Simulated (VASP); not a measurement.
# BeCdO2 (P1) in VASP: relaxation of cell and atoms with PBE

Aim: the relaxation of cell and atoms of BeCdO2 with PBE.

All numbers are computed with VASP 6.6.1; they aren't measurements. Logs are shortened: lines on timing, memory, paths and dates and some standing lists are left out, and cuts for length are marked.

## (1) Starting point

The typed cell holds 16 atoms: a = 5.368 Å, b = 6.326 Å, c = 5.004 Å, α = 88.71°, β = 91.49°, γ = 91.14°.

The cell was built by a generator and needn't be a form met in nature.

## (2) Relaxation of cell and atoms, PBE

INCAR

```
  PREC = Normal
  ENCUT = 520
  EDIFF = 1E-5
  ISMEAR = 0
  SIGMA = 0.05
  LREAL = Auto
  LASPH = T
  NELM = 80
  ALGO = Fast
  ISIF = 3
  LWAVE = F
  LCHARG = F
  GGA = PE
  IBRION = 2
  NSW = 110
  EDIFFG = -0.03
  ISYM = 0
  KPAR = 2
```

KPOINTS

```
regular mesh
0
Gamma
  3 3 4
```

POSCAR

```
BeCdO2
1.0
    5.3669160900     -0.0520630300     -0.0685567100
   -0.0636490600      6.3251575700      0.0711690800
   -0.0657535100      0.0558338600      5.0029835400
Be Cd O
4 4 8
Direct
    0.4289957100      0.6082857900      0.4915960900
    0.9515937300      0.8817157600      0.5106330600
    0.5962386600      0.3625272400      0.9551870400
    0.0447537100      0.1323597400      0.0151460200
    0.9832628500      0.3771764800      0.4756133900
    0.6038717200      0.9048431900      0.9962113900
    0.3712128600      0.1192286400      0.4574357800
    0.1298945700      0.6428320500      0.9515209300
    0.1567811200      0.6382854100      0.4186653500
    0.5072224900      0.4570715500      0.3190378600
    0.6296656400      0.7976763300      0.4249060100
    0.0188992200      0.0739280300      0.2802380500
    0.8381561700      0.3428559800      0.9780117000
    0.4341163800      0.5676141400      0.8522455700
    0.3685892800      0.1838402500      0.8609426200
    0.9781428100      0.9244422800      0.8153489300
```

Potentials or basis: VASP PAW PBE potentials, release 64 (Be, Cd, O).

On the command line:

```sh
> cat potpaw_PBE.64/Be/POTCAR potpaw_PBE.64/Cd/POTCAR potpaw_PBE.64/O/POTCAR > POTCAR
> mpirun -np 2 vasp_std > vasp.out
```

OUTCAR:

```text
PREC = Normal
   ENCUT = 520
   EDIFF = 1E-5
   ISMEAR = 0
   LREAL = Auto
   LASPH = T
   NELM = 80
   ISIF = 3
   GGA = PE
   IBRION = 2
   NSW = 110
   EDIFFG = -0.03
   ISYM = 0

 ion  position               nearest neighbor table
   1  0.429  0.608  0.492-  10 1.38   9 1.51  11 1.63  14 1.82   5 2.78   8 2.85
   2  0.952  0.882  0.511-  16 1.56  12 1.70  11 1.84   9 1.98   7 2.70   8 2.80
   3  0.596  0.363  0.955-  13 1.31  14 1.64  15 1.71  10 2.00   6 2.90
   4  0.045  0.132  0.015-  12 1.38  16 1.70  13 1.75  15 1.94   6 2.75   7 2.79   5 2.83
   5  0.983  0.377  0.476-   9 1.90  12 2.19  13 2.60  13 2.65   7 2.68  10 2.71   1 2.78   4 2.83
                             8 3.02   8 3.19   7 3.64
   6  0.604  0.905  0.996-  16 2.22  11 2.24  15 2.27  14 2.42   4 2.75  12 2.82   3 2.90   7 3.01
                             8 3.01   7 3.22   8 3.32
   7  0.371  0.119  0.457-  15 2.07  12 2.08  10 2.34  11 2.50   5 2.68   2 2.70   4 2.79   6 3.01
                             6 3.22   5 3.64
   8  0.130  0.643  0.952-  14 1.80  16 2.07   9 2.34  13 2.44   9 2.67   2 2.80   1 2.85   6 3.01
                             5 3.02   5 3.19   6 3.32
   9  0.157  0.638  0.419-   1 1.51   5 1.90   2 1.98   8 2.34   8 2.67
  10  0.507  0.457  0.319-   1 1.38   3 2.00   7 2.34   5 2.71
  11  0.630  0.798  0.425-   1 1.63   2 1.84   6 2.24   7 2.50
  12  0.019  0.074  0.280-   4 1.38   2 1.70   7 2.08   5 2.19   6 2.82
  13  0.838  0.343  0.978-   3 1.31   4 1.75   8 2.44   5 2.60   5 2.65
  14  0.434  0.568  0.852-   3 1.64   8 1.80   1 1.82   6 2.42
  15  0.369  0.184  0.861-   3 1.71   4 1.94   7 2.07   6 2.27
  16  0.978  0.924  0.815-   2 1.56   4 1.70   8 2.07   6 2.22

IMPORTANT INFORMATION: All symmetrisations will be switched off!
NOSYMM: (Re-)initialisation of all symmetry stuff for point group C_1.

----------------------------------------------------------------------------------------

                                     Primitive cell

  volume of cell :     169.7683

  direct lattice vectors                    reciprocal lattice vectors
     5.366916090 -0.052063030 -0.068556710     0.186375699  0.001848140  0.002428884
    -0.063649060  6.325157570  0.071169080     0.001511723  0.158133674 -0.001744921
    -0.065753510  0.055833860  5.002983540     0.002532432 -0.002224178  0.199938835

  length of vectors
     5.367606440  6.325878162  5.003727135     0.186400687  0.158150526  0.199967242

  position of ions in fractional coordinates (direct lattice)
     0.428995710  0.608285790  0.491596090
     0.951593730  0.881715760  0.510633060
     0.596238660  0.362527240  0.955187040
     0.044753710  0.132359740  0.015146020
     0.983262850  0.377176480  0.475613390
     0.603871720  0.904843190  0.996211390
[... 8 lines left out ...]
     0.368589280  0.183840250  0.860942620
     0.978142810  0.924442280  0.815348930

  ion indices of the primitive-cell ions
   primitive index   ion index
                 1           1
                 2           2
                 3           3
                 4           4
                 5           5
                 6           6
[... 8 lines left out ...]
                15          15
                16          16

----------------------------------------------------------------------------------------

 KPOINTS: regular mesh

Automatic generation of k-mesh.
 Grid dimensions read from file:
 generate k-points for:    3    3    4

 Generating k-lattice:

  Cartesian coordinates                     Fractional coordinates (reciprocal lattice)
     0.062125233  0.000616047  0.000809628     0.333333333  0.000000000  0.000000000
     0.000503908  0.052711225 -0.000581640     0.000000000  0.333333333  0.000000000
     0.000633108 -0.000556044  0.049984709     0.000000000  0.000000000  0.250000000

  Length of vectors
     0.062133562  0.052716842  0.049991811

  Shift w.r.t. Gamma in fractional coordinates (k-lattice)
     0.000000000  0.000000000  0.000000000

 Subroutine IBZKPT returns following result:
 ===========================================

 Found     19 irreducible k-points:

 Following reciprocal coordinates:
            Coordinates               Weight
  0.000000  0.000000  0.000000      1.000000
  0.333333 -0.000000  0.000000      2.000000
 -0.000000  0.333333 -0.000000      2.000000
  0.333333  0.333333  0.000000      2.000000
 -0.333333  0.333333  0.000000      2.000000
  0.000000 -0.000000  0.250000      2.000000
[... 11 lines left out ...]
  0.333333  0.333333  0.500000      2.000000
 -0.333333  0.333333  0.500000      2.000000
   k-points           NKPTS =     19   k-points in BZ     NKDIM =     19   number of bands    NBANDS=     62
   number of dos      NEDOS =    301   number of ions     NIONS =     16
   total plane-waves  NPLWV =  30240
   dimension x,y,z NGX =    30 NGY =   36 NGZ =   28
   dimension x,y,z NGXF=    60 NGYF=   72 NGZF=   56
   ions per type =               4   4   8
   NGX,Y,Z   is equivalent  to a cutoff of   9.29,  9.46,  9.30 a.u.
   NGXF,Y,Z  is equivalent  to a cutoff of  18.58, 18.92, 18.61 a.u.
 SYSTEM =  unknown system
   PREC   = normal    normal or accurate (medium, high low for compatibility)
   ISTART =      0    job   : 0-new  1-cont  2-samecut
   ICHARG =      2    charge: 1-file 2-atom 10-const
   ISPIN  =      1    spin polarized calculation?
   LNONCOLLINEAR =      F non collinear calculations
   LSORBIT =      F    spin-orbit coupling
   LASPH  =      T    aspherical Exc in radial PAW
   ENCUT  =  520.0 eV  38.22 Ry    6.18 a.u.   9.98 11.76  9.30*2*pi/ulx,y,z
   NELM   =     80;   NELMIN=  2; NELMDL= -5     # of ELM steps
   EDIFF  = 0.1E-04   stopping-criterion for ELM
   LREAL  =      T    real-space projection
   EDIFFG = -.3E-01   stopping-criterion for IOM
   NSW    =    110    number of steps for IOM
   IBRION =      2    ionic relax: 0-MD 1-quasi-New 2-CG
   NFREE  =      1    steps in history (QN), initial steepest desc. (CG)
   ISIF   =      3    stress and relaxation
   ISYM   =      0    0-nonsym 1-usesym 2-fastsym
   POTIM  = 0.5000    time-step for ionic-motion
   TEBEG  =    0.0;   TEEND  =   0.0 temperature during run
   PSTRESS=    0.0 pullay stress
   NELECT =     104.0000    total number of electrons
   NUPDOWN=      -1.0000    fix difference up-down
   EMIN   =  10.00;   EMAX   =-10.00  energy-range for DOS
   EFERMI =   0.00;   METHOD = LEGACY
   ISMEAR =     0;   SIGMA  =   0.05  broadening in eV -4-tet -1-fermi 0-gaus
   EFERMI_NEDOS =   21; number of points for ismear=-14 and -15
   IALGO  =     68    algorithm
   IMIX   =      4    mixing-type and parameters
     AMIX     =   0.40;   BMIX     =  1.00
     AMIX_MAG =   1.60;   BMIX_MAG =  1.00
  volume/ion in A,a.u.               =      10.61        71.60
  Fermi-wavevector in a.u.,A,eV,Ry     =   1.390381  2.627439 26.302220  1.933159
  Thomas-Fermi vector in A             =   2.514321
   LORBIT       =      0    0 simple, 1 ext, 2 COOP (PROOUT), +10 PAW based schemes
   GGA     = PE    functional components
   LHFCALC =     F    Hartree Fock is set to
   AEXX    =    0.0000 exact exchange contribution
   IVDW    =     0    specifies the selected vdW correction
   LEPSILON=     F    determine dielectric tensor
   LRPA    =     F    only Hartree local field effects (RPA)
 conjugate gradient relaxation of ions
 non-spin polarized calculation
 RMM-DIIS sequential band-by-band and
 Gauss-broadening in eV      SIGMA  =   0.05
  energy-cutoff  :      520.00
  volume of cell :      169.77
 maximum number of plane-waves:      4588
   NGX = 19   NGY = 23   NGZ = 19

--------------------------------------- Ionic step        1  -------------------------------------------

 number of electron     104.0000006 magnetization

 Free energy of the ion-electron system (eV)
  ---------------------------------------------------
  ext. energy  EPLUGINS =         0.00000000
  ---------------------------------------------------
  free energy    TOTEN  =       -78.80054876 eV

  energy without entropy =      -78.80054876  energy(sigma->0) =      -78.80054876

------------------------ aborting loop because EDIFF is reached ----------------------------------------

  FORCE on cell =-STRESS in cart. coord.  units (eV):
  Direction    XX          YY          ZZ          XY          YZ          ZX
  --------------------------------------------------------------------------------------
  -------------------------------------------------------------------------------------
  Total       31.6062280     18.8803641     17.9751847     -3.4088521      1.4576625     -2.5084327
  in kB      298.2817280    178.1822125    169.6396406    -32.1708210     13.7565954    -23.6731709
  external PRESSURE =     215.3678604 kB  Pullay stress =       0.0000000 kB
[... 131 lines left out ...]
  FREE ENERGIE OF THE ION-ELECTRON SYSTEM (eV)
  ---------------------------------------------------
  free  energy   TOTEN  =       -84.5152203606 eV

  energy  without entropy=      -84.5152203606  energy(sigma->0) =      -84.51522036

[... ionic steps 4 to 20 ...]

--------------------------------------- Ionic step       21  -------------------------------------------

 number of electron     103.9999896 magnetization

------------------------ aborting loop because EDIFF is reached ----------------------------------------

  FORCE on cell =-STRESS in cart. coord.  units (eV):
  Direction    XX          YY          ZZ          XY          YZ          ZX
  --------------------------------------------------------------------------------------
  -------------------------------------------------------------------------------------
  Total        0.0291859     -0.0240111      0.0183398     -0.0227452      0.0563380     -0.0168269
  in kB        0.2681235     -0.2205842      0.1684837     -0.2089547      0.5175642     -0.1545846
  external PRESSURE =       0.0720077 kB  Pullay stress =       0.0000000 kB
[... 85 lines left out ...]
  energy  without entropy=      -86.7044379432  energy(sigma->0) =      -86.70443794

--------------------------------------- Ionic step       23  -------------------------------------------

 number of electron     103.9999898 magnetization

 Free energy of the ion-electron system (eV)
  ---------------------------------------------------
  ext. energy  EPLUGINS =         0.00000000
  ---------------------------------------------------
  free energy    TOTEN  =       -86.70487644 eV

  energy without entropy =      -86.70487644  energy(sigma->0) =      -86.70487644

 E-fermi :   1.9378     XC(G=0): -10.9826

 val. band max:        1.6661025980   @ k =   0.0000   0.3333   0.5000
 cond. band min:       3.0859662730   @ k =   0.0000   0.0000   0.0000
 fundamental gap:      1.4198636750
 Fermi energy:         1.9378286905

 k-point     1 :       0.0000    0.0000    0.0000
  band No.  band energies     occupation
      1     -15.8464      2.00000
      2     -15.1586      2.00000
      3     -15.0730      2.00000
      4     -14.6854      2.00000
      5     -14.6761      2.00000
      6     -14.6531      2.00000
[... 1267 lines left out ...]
  FREE ENERGIE OF THE ION-ELECTRON SYSTEM (eV)
  ---------------------------------------------------
  free  energy   TOTEN  =       -86.7048764428 eV

  energy  without entropy=      -86.7048764428  energy(sigma->0) =      -86.70487644

 reached required accuracy - stopping structural energy minimisation
```

Wall time 9.7 min (2 MPI ranks of Intel Xeon Platinum 8488C (Sapphire Rapids), shared host); peak memory 0.25 GiB.

Results:

```yaml
Free_energy: -86.7049 eV
Relaxed_volume: 10.90 Å³/atom
Relaxed_cell: a = 5.301 Å, b = 6.474 Å, c = 5.083 Å, α = 89.98°, β = 90.01°, γ = 90.04°
Space_group_after_relaxing_to_0.05_Å: Pna2_1 (No. 33)
Energy_gained_by_relaxing: 494.0 meV/atom
Ionic_steps: 23
Pressure_after_relaxing: 0.0 GPa
Largest_force_after_relaxing: 0.026 eV/Å
Band_gap_on_the_k_mesh: 1.42 eV, indirect (least direct gap 1.57 eV)
```

Forces on the atoms (eV/Å):
```
Be   0.001  0.002  0.012
Be  -0.005  0.010  0.010
Be   0.001 -0.007 -0.003
Be  -0.005 -0.001  0.005
Cd   0.007  0.007 -0.009
Cd  -0.005  0.001 -0.003
Cd   0.001 -0.001 -0.010
Cd   0.022 -0.012  0.008
O    0.003  0.010  0.001
O    0.005 -0.012 -0.008
O   -0.009 -0.002  0.003
O    0.005  0.006  0.006
O   -0.007  0.007  0.003
O    0.001  0.009 -0.008
O    0.000  0.003 -0.010
O   -0.014 -0.021  0.002
```

Step by step:
| step | energy change (eV) | largest force (eV/Å) | pressure (GPa) | volume (Å³) |
| --- | --- | --- | --- | --- |
| 1 | 0.0000 | 9.2768 | 21.54 | 169.77 |
| 2 | -3.9902 | 4.0756 | -12.08 | 207.15 |
| 3 | -5.7147 | 3.6950 | -5.53 | 187.19 |
| 4 | -7.0729 | 1.3211 | -3.32 | 180.60 |
| 5 | -7.1411 | 2.1311 | -2.04 | 178.66 |
| 6 | -7.6144 | 0.8593 | 1.50 | 173.26 |
| 7 | -7.6249 | 0.7914 | 2.35 | 172.30 |
| 8 | -7.7944 | 0.5194 | -0.37 | 175.08 |
| 9 | -7.8033 | 0.5149 | -1.14 | 175.92 |
| 10 | -7.8599 | 0.2482 | -0.16 | 174.68 |
| 11 | -7.8684 | 0.2232 | 0.38 | 174.01 |
| 12 | -7.8842 | 0.1500 | -0.06 | 174.44 |
| 13 | -7.8869 | 0.1666 | -0.27 | 174.70 |
| 14 | -7.8937 | 0.0822 | 0.12 | 174.28 |
| 15 | -7.8949 | 0.1011 | 0.30 | 174.05 |
| 16 | -7.8995 | 0.0602 | -0.09 | 174.51 |
| 17 | -7.8998 | 0.0658 | -0.19 | 174.65 |
| 18 | -7.9019 | 0.0624 | 0.05 | 174.35 |
| 19 | -7.9021 | 0.0883 | 0.16 | 174.21 |
| 20 | -7.9037 | 0.0338 | 0.04 | 174.35 |
| 21 | -7.9039 | 0.0431 | 0.01 | 174.40 |
| 22 | -7.9039 | 0.0469 | 0.00 | 174.42 |
| 23 | -7.9043 | 0.0262 | -0.03 | 174.44 |

Final structure:
```xyz
16
Lattice="5.3013 -0.0025 0.0003 -0.0018 6.4742 0.0002 -0.0011 0.0013 5.0826" Properties=species:S:1:pos:R:3 pbc="T T T"
Be    2.3311    4.0501    2.4850
Be    4.9830    5.6664    2.4810
Be    2.9923    2.4360    5.0285
Be    0.3461    0.8192    5.0240
Cd    4.8315    2.4446    2.4532
Cd    3.1478    5.6919    4.9943
Cd    2.1805    0.7921    2.4556
Cd    0.4880    4.0408    4.9916
O     0.6852    4.3538    2.1362
O     2.8108    2.7539    1.5747
O     3.3373    5.3633    2.1363
O     0.1620    0.4894    1.5668
O     4.6397    2.1303    4.6794
O     2.5112    3.7315    4.1163
O     1.9901    1.1214    4.6804
O     5.1671    5.9984    4.1070
```

Levels at points of the mesh, in eV from the valence-band top:
```tsv
k point	band 49	band 50	band 51	band 52	band 53	band 54	band 55	band 56
(0.00, 0.00, 0.00)	-0.26	-0.21	-0.20	-0.15	1.42	4.58	4.74	7.05
(0.00, 0.00, 0.50)	-0.32	-0.32	-0.26	-0.26	3.66	3.66	5.44	5.45
```

Caveat: an odd mesh through Γ misses points on the zone boundary, where band edges often lie.
